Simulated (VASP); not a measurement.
# Cr in VASP: single point with PBE

Aim: the single point of Cr with PBE.

Program: VASP 6.6.1. These are calculated values, not measurements. Logs are shortened: lines on timing, memory, paths and dates and some standing lists are left out, and cuts for length are marked.

### 1 The cell of the first run

The cell holds a chain with vacuum around it, 1 atom: a = 12.000 Å, b = 12.000 Å, c = 2.505 Å, α = 90.00°, β = 90.00°, γ = 90.00°.

### 2 Single point, PBE

Input file INCAR:

```
PREC     = Accurate       # precision mode
ENCUT    = 520            # plane-wave cutoff, eV
EDIFF    = 1E-7           # SCF threshold, eV
ISMEAR   = -1             # smearing method
SIGMA    = 0.05           # smearing width, eV
LREAL    = False          # projectors in reciprocal space
LASPH    = True           # aspherical terms in the spheres
NELM     = 100            # most SCF steps
ALGO     = Normal         # electronic algorithm
ISIF     = 2              # what is computed and relaxed
LWAVE    = False          # write WAVECAR
LCHARG   = False          # write CHGCAR
GGA      = PE             # functional
NBANDS   = 12             # bands
```

Input file KPOINTS:

```
regular mesh
0
Gamma
  1 1 9
```

Input file POSCAR:

```
Cr
1.0
   12.0000000000      0.0000000000      0.0000000000
    0.0000000000     12.0000000000      0.0000000000
    0.0000000000      0.0000000000      2.5054400000
Cr
1
Direct
    0.5000000000      0.5000000000      0.0000000000
```

Potentials or basis: VASP PAW PBE potentials, release 64 (Cr_pv).

On the command line:

```
> cat potpaw_PBE.64/Cr_pv/POTCAR > POTCAR
> mpirun -np 1 vasp_std > vasp.out
```

OUTCAR:

```text
PREC = Accurate
   ENCUT = 520
   EDIFF = 1E-7
   ISMEAR = -1
   LREAL = False
   LASPH = True
   NELM = 100
   ISIF = 2
   GGA = PE

 ion  position               nearest neighbor table
   1  0.500  0.500  0.000-

  LATTYP: Found a simple tetragonal cell.
 ALAT       =    12.0000000000
 C/A-ratio  =     0.2087866667

  Lattice vectors:

 A1 = (  12.0000000000,   0.0000000000,   0.0000000000)
 A2 = (   0.0000000000,  12.0000000000,   0.0000000000)
 A3 = (   0.0000000000,   0.0000000000,   2.5054400000)

Analysis of symmetry for initial positions (statically):
=====================================================================
 Subroutine PRICEL returns:
 Original cell was already a primitive cell.

 Routine SETGRP: Setting up the symmetry group for a
 simple tetragonal supercell.

 Subroutine GETGRP returns: Found 16 space group operations
 (whereof 16 operations were pure point group operations)
 out of a pool of 16 trial point group operations.

The static configuration has the point symmetry D_4h.

Analysis of symmetry for dynamics (positions and initial velocities):
=====================================================================
 Subroutine PRICEL returns:
 Original cell was already a primitive cell.

 Routine SETGRP: Setting up the symmetry group for a
 simple tetragonal supercell.

 Subroutine GETGRP returns: Found 16 space group operations
 (whereof 16 operations were pure point group operations)
 out of a pool of 16 trial point group operations.

The dynamic configuration has the point symmetry D_4h.

 Subroutine INISYM returns: Found 16 space group operations
 (whereof 16 operations are pure point group operations),
 and found     1 'primitive' translations

----------------------------------------------------------------------------------------

                                     Primitive cell

  volume of cell :     360.7834

  direct lattice vectors                    reciprocal lattice vectors
    12.000000000  0.000000000  0.000000000     0.083333333  0.000000000  0.000000000
     0.000000000 12.000000000  0.000000000     0.000000000  0.083333333  0.000000000
     0.000000000  0.000000000  2.505440000     0.000000000  0.000000000  0.399131490

  length of vectors
    12.000000000 12.000000000  2.505440000     0.083333333  0.083333333  0.399131490

  position of ions in fractional coordinates (direct lattice)
[... 61 lines left out ...]
   IBRION =     -1    ionic relax: 0-MD 1-quasi-New 2-CG
   NFREE  =      0    steps in history (QN), initial steepest desc. (CG)
   ISIF   =      2    stress and relaxation
   ISYM   =      2    0-nonsym 1-usesym 2-fastsym
   POTIM  = 0.5000    time-step for ionic-motion
   TEBEG  =    0.0;   TEEND  =   0.0 temperature during run
   PSTRESS=    0.0 pullay stress
   NELECT =      12.0000    total number of electrons
   NUPDOWN=      -1.0000    fix difference up-down
   EMIN   =  10.00;   EMAX   =-10.00  energy-range for DOS
   EFERMI =   0.00;   METHOD = LEGACY
   ISMEAR =    -1;   SIGMA  =   0.05  broadening in eV -4-tet -1-fermi 0-gaus
   EFERMI_NEDOS =   21; number of points for ismear=-14 and -15
   IALGO  =     38    algorithm
   IMIX   =      4    mixing-type and parameters
     AMIX     =   0.40;   BMIX     =  1.00
     AMIX_MAG =   1.60;   BMIX_MAG =  1.00
  volume/ion in A,a.u.               =     360.78      2434.69
  Fermi-wavevector in a.u.,A,eV,Ry     =   0.526485  0.994913  3.771358  0.277187
  Thomas-Fermi vector in A             =   1.547202
   LORBIT       =      0    0 simple, 1 ext, 2 COOP (PROOUT), +10 PAW based schemes
   GGA     = PE    functional components
   LHFCALC =     F    Hartree Fock is set to
   AEXX    =    0.0000 exact exchange contribution
   IVDW    =     0    specifies the selected vdW correction
   LEPSILON=     F    determine dielectric tensor
   LRPA    =     F    only Hartree local field effects (RPA)
 non-spin polarized calculation
  energy-cutoff  :      520.00
  volume of cell :      360.78
 maximum number of plane-waves:      9765
 NGX is ok and might be reduce to    90
   NGX = 45   NGY = 45   NGZ =  9

 number of electron      12.0000005 magnetization

 Free energy of the ion-electron system (eV)
  ---------------------------------------------------
  ext. energy  EPLUGINS =         0.00000000
  ---------------------------------------------------
  free energy    TOTEN  =        -4.11116602 eV

  energy without entropy =       -4.02536862  energy(sigma->0) =       -4.06826732

 E-fermi :  -3.6682     XC(G=0):  -1.5356

 val. band max:       -3.6759045938   @ k =   0.0000   0.0000   0.2222
 cond. band min:      -3.6553498969   @ k =   0.0000   0.0000   0.2222
 fundamental gap:      0.0205546969
 Fermi energy:        -3.6682180653

 k-point     1 :       0.0000    0.0000    0.0000
  band No.  band energies     occupation
      1     -46.5069      2.00000
      2     -46.5069      2.00000
      3     -45.9564      2.00000
      4      -6.4445      2.00000
      5      -4.3705      2.00000
      6      -3.9157      1.98591
      7      -3.9156      1.98589
      8      -2.2009      0.00000
      9      -2.2009      0.00000
     10      -1.9208      0.00000
     11      -1.9208      0.00000
     12       0.1603      0.00000
[... 46 lines left out ...]
 k-point     5 :       0.0000    0.0000    0.4444
  band No.  band energies     occupation
      1     -46.4810      2.00000
      2     -46.4498      2.00000
      3     -46.4498      2.00000
      4      -4.6910      2.00000
      5      -4.6910      2.00000
      6      -3.2957      0.00116
      7      -3.2957      0.00116
      8      -2.5789      0.00000
      9      -0.8499      0.00000
     10       3.3566      0.00000
     11       3.4929      0.00000
     12       4.2435      0.00000

------------------------ aborting loop because EDIFF is reached ----------------------------------------

  FORCE on cell =-STRESS in cart. coord.  units (eV):
  Direction    XX          YY          ZZ          XY          YZ          ZX
  --------------------------------------------------------------------------------------
  -------------------------------------------------------------------------------------
  Total       -0.0096447     -0.0096447     -6.8536933      0.0000000      0.0000000     -0.0000000
  in kB       -0.0428305     -0.0428305    -30.4360822      0.0000000      0.0000000     -0.0000000
  external PRESSURE =     -10.1739144 kB  Pullay stress =       0.0000000 kB

 VOLUME and BASIS-vectors are now :
 -----------------------------------------------------------------------------
  energy-cutoff  :      520.00
  volume of cell :      360.78
      direct lattice vectors                 reciprocal lattice vectors
    12.000000000  0.000000000  0.000000000     0.083333333  0.000000000  0.000000000
     0.000000000 12.000000000  0.000000000     0.000000000  0.083333333  0.000000000
     0.000000000  0.000000000  2.505440000     0.000000000  0.000000000  0.399131490

 POSITION                                       TOTAL-FORCE (eV/Angst)
 -----------------------------------------------------------------------------------
      6.00000      6.00000      0.00000         0.000000      0.000000      0.000000
 -----------------------------------------------------------------------------------
    total drift:                                0.000000     -0.000000     -0.000000

  FREE ENERGIE OF THE ION-ELECTRON SYSTEM (eV)
  ---------------------------------------------------
  free  energy   TOTEN  =        -4.1111660232 eV

  energy  without entropy=       -4.0253686234  energy(sigma->0) =       -4.06826732
```

OSZICAR:

```text
N       E                     dE             d eps       ncg     rms          rms(c)
DAV:   1     0.368331292924E+02    0.36833E+02   -0.59051E+03   176   0.656E+02
DAV:   2    -0.287316449031E+01   -0.39706E+02   -0.35720E+02   148   0.161E+02
DAV:   3    -0.466012968078E+01   -0.17870E+01   -0.15143E+01   168   0.285E+01
[... 14 lines left out ...]
DAV:  18    -0.411114637626E+01   -0.30588E-04   -0.22992E-06   124   0.472E-03    0.891E-04
DAV:  19    -0.411116245629E+01   -0.16080E-04   -0.23703E-06   124   0.268E-03    0.444E-04
DAV:  20    -0.411116585425E+01   -0.33980E-05   -0.57202E-07   112   0.170E-03    0.324E-04
DAV:  21    -0.411116599699E+01   -0.14273E-06   -0.22628E-08    88   0.857E-04    0.120E-04
DAV:  22    -0.411116602324E+01   -0.26258E-07   -0.96783E-09    88   0.487E-04
   1 F= -.41111660E+01 E0= -.40682673E+01  d E =-.857974E-01
```

stdout:

```text
POSCAR found type information on POSCAR Cr
 POSCAR found :  1 types and       1 ions
 scaLAPACK will be used
 LDA part: xc-table for (Slater+PW92), standard interpolation
 POSCAR, INCAR and KPOINTS ok, starting setup
 FFT: planning ... GRIDC
 FFT: planning ... GRID_SOFT
 FFT: planning ... GRID
 WAVECAR not read
 entering main loop
```

Wall time 38 s (1 thread of Intel Xeon Platinum 8488C (Sapphire Rapids), shared host); peak memory 0.38 GiB.

What came out:

```
Free energy            : -4.1112 eV
Band gap on the k mesh : zero (bands 6 and 7 overlap by 0.62 eV)
```

Caveat: the run has no spin polarisation.
